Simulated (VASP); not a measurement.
# Ti2BN (I4/mmm) in VASP: a series of runs, part 2 of 2

VASP 6.6.1. The steps go on from the part before.

### 4 Relaxation of cell and atoms, PBE

This run uses another cell than the first one, of 10.03 Å³/atom, 0.851 times its volume.

File INCAR:

```
PREC = Normal ; ENCUT = 520
EDIFF = 1E-4 ; ISMEAR = 0
SIGMA = 0.15 ; LREAL = F
LASPH = T ; NELM = 60
ALGO = Fast ; ISIF = 3
LWAVE = F ; LCHARG = F
GGA = PE ; IBRION = 2
NSW = 24 ; EDIFFG = -0.08
```

File KPOINTS:

```
Automatic mesh
0
Gamma
  6 6 3
```

File POSCAR:

```
Ti2BN
1.0
    2.6201062300      0.0000000000      0.0000000000
    0.0000000000      2.6201062300      0.0000000000
    0.0000000000      0.0000000000      5.8421871000
Ti B N
2 1 1
Direct
    0.0000000000      0.0000000000      0.7228378100
    0.0000000000      0.0000000000      0.2771621900
    0.5000000000      0.5000000000      0.5000000000
    0.5000000000      0.5000000000      0.0000000000
```

Potentials or basis: VASP PAW PBE potentials, release 64 (Ti_sv, B, N).

Started as:

```sh
$ cat potpaw_PBE.64/Ti_sv/POTCAR potpaw_PBE.64/B/POTCAR potpaw_PBE.64/N/POTCAR > POTCAR
$ mpirun -np 1 vasp_std > vasp.out
```

OUTCAR:

```text
PREC = Normal
   ENCUT = 520
   EDIFF = 1E-4
   ISMEAR = 0
   LREAL = F
   LASPH = T
   NELM = 60
   ISIF = 3
   GGA = PE
   IBRION = 2
   NSW = 24
   EDIFFG = -0.08

 ion  position               nearest neighbor table
   1  0.000  0.000  0.723-   3 2.26   3 2.26   3 2.26   3 2.26   2 2.60
   2  0.000  0.000  0.277-   3 2.26   3 2.26   3 2.26   3 2.26   1 2.60
   3  0.500  0.500  0.500-   1 2.26   2 2.26   1 2.26   2 2.26   1 2.26   2 2.26   1 2.26   2 2.26

   4  0.500  0.500  0.000-

  LATTYP: Found a simple tetragonal cell.
 ALAT       =     2.6201062300
 C/A-ratio  =     2.2297519975

  Lattice vectors:

 A1 = (   2.6201062300,   0.0000000000,   0.0000000000)
 A2 = (   0.0000000000,   2.6201062300,   0.0000000000)
 A3 = (   0.0000000000,   0.0000000000,   5.8421871000)

Analysis of symmetry for initial positions (statically):
=====================================================================
 Subroutine PRICEL returns:
 Original cell was already a primitive cell.

 Routine SETGRP: Setting up the symmetry group for a
 simple tetragonal supercell.

 Subroutine GETGRP returns: Found 16 space group operations
 (whereof 16 operations were pure point group operations)
 out of a pool of 16 trial point group operations.

The static configuration has the point symmetry D_4h.

Analysis of symmetry for dynamics (positions and initial velocities):
=====================================================================
 Subroutine PRICEL returns:
 Original cell was already a primitive cell.

 Routine SETGRP: Setting up the symmetry group for a
 simple tetragonal supercell.

 Subroutine GETGRP returns: Found 16 space group operations
 (whereof 16 operations were pure point group operations)
 out of a pool of 16 trial point group operations.

The dynamic configuration has the point symmetry D_4h.

 Subroutine INISYM returns: Found 16 space group operations
 (whereof 16 operations are pure point group operations),
 and found     1 'primitive' translations

----------------------------------------------------------------------------------------

                                     Primitive cell

  volume of cell :      40.1064

  direct lattice vectors                    reciprocal lattice vectors
     2.620106230  0.000000000  0.000000000     0.381663914  0.000000000  0.000000000
     0.000000000  2.620106230  0.000000000     0.000000000  0.381663914  0.000000000
     0.000000000  0.000000000  5.842187100     0.000000000  0.000000000  0.171168773

  length of vectors
     2.620106230  2.620106230  5.842187100     0.381663914  0.381663914  0.171168773

  position of ions in fractional coordinates (direct lattice)
     0.000000000  0.000000000  0.722837810
     0.000000000  0.000000000  0.277162190
     0.500000000  0.500000000  0.500000000
     0.500000000  0.500000000  0.000000000

  ion indices of the primitive-cell ions
   primitive index   ion index
                 1           1
                 2           2
                 3           3
                 4           4

----------------------------------------------------------------------------------------

 KPOINTS: Automatic mesh

Automatic generation of k-mesh.
 Grid dimensions read from file:
 generate k-points for:    6    6    3

 Generating k-lattice:

[... 37 lines left out ...]
  0.500000  0.500000  0.333333      2.000000
   k-points           NKPTS =     20   k-points in BZ     NKDIM =     20   number of bands    NBANDS=     20
   number of dos      NEDOS =    301   number of ions     NIONS =      4
   total plane-waves  NPLWV =   9216
   dimension x,y,z NGX =    16 NGY =   16 NGZ =   36
   dimension x,y,z NGXF=    32 NGYF=   32 NGZF=   72
   ions per type =               2   1   1
   NGX,Y,Z   is equivalent  to a cutoff of  10.15, 10.15, 10.24 a.u.
   NGXF,Y,Z  is equivalent  to a cutoff of  20.30, 20.30, 20.49 a.u.
 SYSTEM =  unknown system
   PREC   = normal    normal or accurate (medium, high low for compatibility)
   ISTART =      0    job   : 0-new  1-cont  2-samecut
   ICHARG =      2    charge: 1-file 2-atom 10-const
   ISPIN  =      1    spin polarized calculation?
   LNONCOLLINEAR =      F non collinear calculations
   LSORBIT =      F    spin-orbit coupling
   LASPH  =      T    aspherical Exc in radial PAW
   ENCUT  =  520.0 eV  38.22 Ry    6.18 a.u.   4.87  4.87 10.86*2*pi/ulx,y,z
   NELM   =     60;   NELMIN=  2; NELMDL= -5     # of ELM steps
   EDIFF  = 0.1E-03   stopping-criterion for ELM
   LREAL  =      F    real-space projection
   EDIFFG = -.8E-01   stopping-criterion for IOM
   NSW    =     24    number of steps for IOM
   IBRION =      2    ionic relax: 0-MD 1-quasi-New 2-CG
   NFREE  =      1    steps in history (QN), initial steepest desc. (CG)
   ISIF   =      3    stress and relaxation
   ISYM   =      2    0-nonsym 1-usesym 2-fastsym
   POTIM  = 0.5000    time-step for ionic-motion
   TEBEG  =    0.0;   TEEND  =   0.0 temperature during run
   PSTRESS=    0.0 pullay stress
   NELECT =      32.0000    total number of electrons
   NUPDOWN=      -1.0000    fix difference up-down
   EMIN   =  10.00;   EMAX   =-10.00  energy-range for DOS
   EFERMI =   0.00;   METHOD = LEGACY
   ISMEAR =     0;   SIGMA  =   0.15  broadening in eV -4-tet -1-fermi 0-gaus
   EFERMI_NEDOS =   21; number of points for ismear=-14 and -15
   IALGO  =     68    algorithm
   IMIX   =      4    mixing-type and parameters
     AMIX     =   0.40;   BMIX     =  1.00
     AMIX_MAG =   1.60;   BMIX_MAG =  1.00
  volume/ion in A,a.u.               =      10.03        67.66
  Fermi-wavevector in a.u.,A,eV,Ry     =   1.518403  2.869366 31.368883  2.305548
  Thomas-Fermi vector in A             =   2.627528
   LORBIT       =      0    0 simple, 1 ext, 2 COOP (PROOUT), +10 PAW based schemes
   GGA     = PE    functional components
   LHFCALC =     F    Hartree Fock is set to
   AEXX    =    0.0000 exact exchange contribution
   IVDW    =     0    specifies the selected vdW correction
   LEPSILON=     F    determine dielectric tensor
   LRPA    =     F    only Hartree local field effects (RPA)
 conjugate gradient relaxation of ions
 non-spin polarized calculation
 RMM-DIIS sequential band-by-band and
 Gauss-broadening in eV      SIGMA  =   0.15
  energy-cutoff  :      520.00
  volume of cell :       40.11
 maximum number of plane-waves:      1100
   NGX =  9   NGY =  9   NGZ = 21

--------------------------------------- Ionic step        1  -------------------------------------------

 number of electron      31.9999948 magnetization

 Free energy of the ion-electron system (eV)
  ---------------------------------------------------
  ext. energy  EPLUGINS =         0.00000000
  ---------------------------------------------------
  free energy    TOTEN  =       -30.52189031 eV

  energy without entropy =      -30.46319449  energy(sigma->0) =      -30.49254240

------------------------ aborting loop because EDIFF is reached ----------------------------------------

  FORCE on cell =-STRESS in cart. coord.  units (eV):
  Direction    XX          YY          ZZ          XY          YZ          ZX
  --------------------------------------------------------------------------------------
  -------------------------------------------------------------------------------------
  Total        2.4545209      2.4545209      3.6192071      0.0000000      0.0000000     -0.0000000
  in kB       98.0537159     98.0537159    144.5808438      0.0000000      0.0000000     -0.0000000
  external PRESSURE =     113.5627585 kB  Pullay stress =       0.0000000 kB
[... 215 lines left out ...]
--------------------------------------- Ionic step        7  -------------------------------------------

 number of electron      31.9999950 magnetization

 E-fermi :  10.0479     XC(G=0): -12.8046

 val. band max:        9.9746420050   @ k =   0.1667   0.1667   0.3333
 cond. band min:      10.0645706703   @ k =   0.3333   0.1667   0.3333
 fundamental gap:      0.0899286654
 Fermi energy:        10.0478550856

 k-point     1 :       0.0000    0.0000    0.0000
  band No.  band energies     occupation
      1     -46.7596      2.00000
      2     -46.6877      2.00000
      3     -23.3693      2.00000
      4     -22.8013      2.00000
      5     -22.4772      2.00000
      6     -22.4772      2.00000
[... 486 lines left out ...]
--------------------------------------- Ionic step        8  -------------------------------------------

 number of electron      31.9999941 magnetization

 Free energy of the ion-electron system (eV)
  ---------------------------------------------------
  ext. energy  EPLUGINS =         0.00000000
  ---------------------------------------------------
  free energy    TOTEN  =       -32.44861686 eV

  energy without entropy =      -32.41079792  energy(sigma->0) =      -32.42970739

 E-fermi :   9.9550     XC(G=0): -12.7627

 val. band max:        9.8835152361   @ k =   0.1667   0.1667   0.3333
 cond. band min:       9.9636850405   @ k =   0.3333   0.1667   0.3333
 fundamental gap:      0.0801698044
 Fermi energy:         9.9550218707

 k-point     1 :       0.0000    0.0000    0.0000
  band No.  band energies     occupation
      1     -46.8646      2.00000
      2     -46.7895      2.00000
      3     -23.4781      2.00000
      4     -22.8967      2.00000
      5     -22.5974      2.00000
      6     -22.5974      2.00000
[... 480 lines left out ...]
  FREE ENERGIE OF THE ION-ELECTRON SYSTEM (eV)
  ---------------------------------------------------
  free  energy   TOTEN  =       -32.4486168614 eV

  energy  without entropy=      -32.4107979185  energy(sigma->0) =      -32.42970739

 reached required accuracy - stopping structural energy minimisation
```

OSZICAR:

```text
N       E                     dE             d eps       ncg     rms          rms(c)
DAV:   1     0.358134513578E+03    0.35813E+03   -0.16851E+04   800   0.198E+03
DAV:   2     0.108732674874E+02   -0.34726E+03   -0.33723E+03   816   0.536E+02
DAV:   3    -0.375625343040E+02   -0.48436E+02   -0.46020E+02  1512   0.162E+02
[... 124 lines left out ...]
RMM:   5    -0.324481995106E+02   -0.41379E-03   -0.48322E-03  1099   0.531E-01    0.776E-02
RMM:   6    -0.324483952570E+02   -0.19575E-03   -0.16234E-03   806   0.247E-01    0.644E-02
RMM:   7    -0.324485044765E+02   -0.10922E-03   -0.59113E-04   702   0.148E-01    0.556E-02
RMM:   8    -0.324486307236E+02   -0.12625E-03   -0.61407E-04   786   0.192E-01    0.361E-02
RMM:   9    -0.324486168614E+02    0.13862E-04   -0.17923E-04   588   0.109E-01
   8 F= -.32448617E+02 E0= -.32429707E+02  d E =-.244715E-01
```

Run time: 64 s. Hardware: 1 thread of Intel Xeon Platinum 8559C (Emerald Rapids), shared host; peak memory 0.14 GiB.

What came out:

* Free energy: -32.4486 eV
* Relaxed volume: 10.04 Å³/atom
* Relaxed cell: a = 2.609 Å, b = 2.609 Å, c = 5.902 Å, α = 90.00°, β = 90.00°, γ = 90.00°
* Space group after relaxing (to 0.05 Å): P4/mmm (No. 123)
* Energy gained by relaxing: 481.7 meV/atom
* Ionic steps: 8
* Pressure after relaxing: 0.0 GPa
* Largest force after relaxing: 0.040 eV/Å
* Band gap on the k mesh: none (metal or under the smearing width)

Forces in eV/Å, atoms in the order of the input:
```
Ti   0.000  0.000 -0.040
Ti   0.000  0.000  0.040
B    0.000  0.000  0.000
N    0.000  0.000  0.000
```

Stress tensor (GPa, compression positive):
```
 0.69  0.00  0.00
 0.00  0.69  0.00
 0.00  0.00 -1.27
```

The path:
| step | energy change (eV) | largest force (eV/Å) | pressure (GPa) | volume (Å³) |
| --- | --- | --- | --- | --- |
| 1 | 0.0000 | 5.2828 | 11.36 | 40.11 |
| 2 | -1.5769 | 1.2757 | -18.08 | 44.37 |
| 3 | -1.5812 | 1.1459 | -18.13 | 44.55 |
| 4 | -1.5999 | 2.7592 | 15.36 | 38.25 |
| 5 | -1.9022 | 0.4640 | -4.50 | 41.07 |
| 6 | -1.9023 | 0.5147 | -3.95 | 41.00 |
| 7 | -1.9228 | 0.1449 | 0.96 | 39.84 |
| 8 | -1.9267 | 0.0400 | 0.04 | 40.16 |

Final structure:
```
CELL_PARAMETERS angstrom
2.60852 0.00000 0.00000
0.00000 2.60852 0.00000
0.00000 0.00000 5.90153
ATOMIC_POSITIONS crystal
Ti 0.00000 0.00000 0.77695
Ti 0.00000 0.00000 0.22305
B 0.50000 0.50000 0.50000
N 0.50000 0.50000 0.00000
```

Caveat: the k mesh is coarse (spacing up to 0.40 Å⁻¹), so the values aren't converged; the relaxation stopped at a loose force limit of 0.08 eV/Å, so its end isn't a converged minimum.

### 5 Summary

```csv
k mesh,gap on the mesh (eV),pressure (GPa),relaxed volume (Å³/atom)
5 × 5 × 5,none,0.3,10.17
5 × 5 × 4,none,-0.4,11.19
6 × 6 × 3,none,0.0,10.04
```

Alike in all rows: task relaxation of cell and atoms; level PBE; potentials or basis VASP PAW PBE potentials, release 64 (Ti_sv, B, N); no spin polarisation; cell relaxed; cutoff (eV) 520; smearing gaussian 0.15 eV; the mesh is coarse, so values aren't converged.

Caveats: all runs use coarse meshes; the relaxation stopped at a loose force limit of 0.08 eV/Å, so its end isn't a converged minimum.

Total energies depend on the potentials used, so only differences within one code and one set of settings carry meaning.
